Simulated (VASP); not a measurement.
A convergence study with VASP on PbTe (rock salt): a few settings are varied, all else stays as given below, so the limit is that of these other settings. The cell's lengths are 1 % over those of the tabulated start and one atom is moved, so it is off equilibrium.

```
PbTe
1.0
    0.00000     3.26230     3.26230
    3.26230     0.00000     3.26230
    3.26230     3.26230     0.00000
Te Pb
1 1
Direct
  0.50000   0.50000   0.50000
  0.99071   0.00929   0.00929
```

Computed with PBEsol GGA, VASP's PBE PAW potentials (set 64) (plane waves; VASP). The last row used: ADDGRID = .TRUE., 500 eV cut-off, 8×8×8 Γ-centred mesh, Gaussian smearing of 0.050 eV, potentials Te Pb_d.

Unless said otherwise, spin-orbit coupling is left out, though it shifts the bands of the heavy elements here. Gaps are read on the run's mesh, which can miss a band edge.

| setting | E (eV/atom) | pressure (GPa) | gap on the mesh (eV) | plane waves |
|---|---|---|---|---|
| ADDGRID = unset, ENCUT = 200, PREC = Low | -4.0668 | -11.47 | 0.756 | 459 |
| ADDGRID = unset, ENCUT = 200, PREC = Normal | … | -11.47 | 0.757 | 459 |
| ADDGRID = .TRUE., ENCUT = 200, PREC = Normal | -4.0661 | -11.48 | 0.757 | 459 |
| ADDGRID = .TRUE., ENCUT = 200, PREC = Accurate | -4.0627 | -11.48 | 0.757 | 459 |
| ADDGRID = unset, ENCUT = 300, PREC = Low | -4.1246 | -1.78 | 0.748 | 869 |
| ADDGRID = unset, ENCUT = 300, PREC = Normal | -4.1236 | -1.79 | 0.748 | 869 |
| ADDGRID = .TRUE., ENCUT = 300, PREC = Normal | -4.1236 | -1.79 | 0.748 | 869 |
| ADDGRID = .TRUE., ENCUT = 300, PREC = Accurate | -4.1236 | -1.79 | 0.748 | 869 |
| ADDGRID = unset, ENCUT = 400, PREC = Low | -4.1240 | -1.53 | 0.747 | 1283 |
| ADDGRID = unset, ENCUT = 400, PREC = Normal | -4.1231 | -1.54 | 0.747 | 1283 |
| ADDGRID = .TRUE., ENCUT = 400, PREC = Normal | … | -1.54 | 0.747 | 1283 |
| ADDGRID = .TRUE., ENCUT = 400, PREC = Accurate | -4.1231 | -1.54 | 0.747 | 1283 |
| ADDGRID = unset, ENCUT = 500, PREC = Low | -4.1232 | -1.53 | 0.747 | 1807 |
| ADDGRID = unset, ENCUT = 500, PREC = Normal | -4.1231 | -1.53 | 0.747 | 1807 |
| ADDGRID = .TRUE., ENCUT = 500, PREC = Normal | -4.1231 | -1.53 | 0.747 | 1807 |
| ADDGRID = .TRUE., ENCUT = 500, PREC = Accurate | -4.1231 | -1.53 | 0.747 | 1807 |

Task: Complete the blanks.

Result: 
- ADDGRID = .TRUE., ENCUT = 400, PREC = Normal, E (eV/atom): -4.1230
- ADDGRID = unset, ENCUT = 200, PREC = Normal, E (eV/atom): -4.0662

Left out are rungs that failed or repeat a setting and relaxations that didn't move; long series are thinned to 24 rows.

The compound is PbTe in the rock salt structure. The cell was not relaxed at this level, it is distorted from the ideal structure.
